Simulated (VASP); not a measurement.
A run of VASP 6.6.1 is set up as follows.

The input INCAR:

```
PREC = Accurate
ENCUT = 520
EDIFF = 1E-6
ISMEAR = 0
SIGMA = 0.03
LREAL = F
LASPH = T
NELM = 100
ALGO = Fast
ISIF = 2
LWAVE = F
LCHARG = T
LDIPOL = T
IDIPOL = 3
DIPOL = 0.5 0.5 0.500
GGA = PE
LVHAR = T
LVACPOTAV = T
KPAR = 8
```

KPOINTS

```
Automatic mesh
0
Gamma
  12 12 1
```

POSCAR

```
Si5Br                                   
1.0
    3.8668983000      0.0000000000      0.0000000000
   -1.9334491000      3.3488322000      0.0000000000
    0.0000000000      0.0000000000     31.9185258000
  Si              Br            
    10     2
Direct
     1.0000000000000000    0.0000000000000000    0.2900807056287548
     0.6666669999999968    0.3333330000000032    0.3142245935643953
     0.6666669999999968    0.3333330000000032    0.3885375254557653
     0.3333330000000032    0.6666669999999968    0.4133451011003354
     0.3333330000000032    0.6666669999999968    0.4875907101894225
     0.0000000000000000    0.0000000000000000    0.5124124398105755
     0.0000000000000000    1.0000000000000000    0.5866548988996646
     0.6666669999999968    0.3333330000000032    0.6114624745442350
     0.6666669999999968    0.3333330000000032    0.6857754064356045
     0.3333330000000032    0.6666669999999968    0.7099192943712450
     0.3333330000000032    0.6666669999999968    0.7801946593273306
     0.0000000000000000    0.0000000000000000    0.2198053406726693
```

Potentials or basis: VASP PAW PBE potentials, release 64 (Si, Br).

The run is started by

```sh
$ cat potpaw_PBE.64/Si/POTCAR potpaw_PBE.64/Br/POTCAR > POTCAR
$ mpirun -np 8 vasp_std > vasp.out
```

Task: Estimate the ionisation potential of the upper face.

Result: 5.35 eV.

Task: Estimate the largest force.

Result: 0.009 eV/Å.

Forces in eV/Å, atoms in the order of the input:
```
Si   0.000  0.000  0.001
Si   0.000  0.000  0.007
Si   0.000  0.000  0.004
Si   0.000  0.000  0.009
Si   0.000  0.000  0.006
Si   0.000  0.000 -0.006
Si   0.000  0.000 -0.009
Si   0.000  0.000 -0.004
Si   0.000  0.000 -0.007
Si   0.000  0.000 -0.001
Br   0.000  0.000 -0.006
Br   0.000  0.000  0.006
```

Time and hardware: the VASP run behind this took 2 min (wall time) on 8 MPI ranks of Intel Xeon Platinum 8488C (Sapphire Rapids). The host was shared with other jobs.
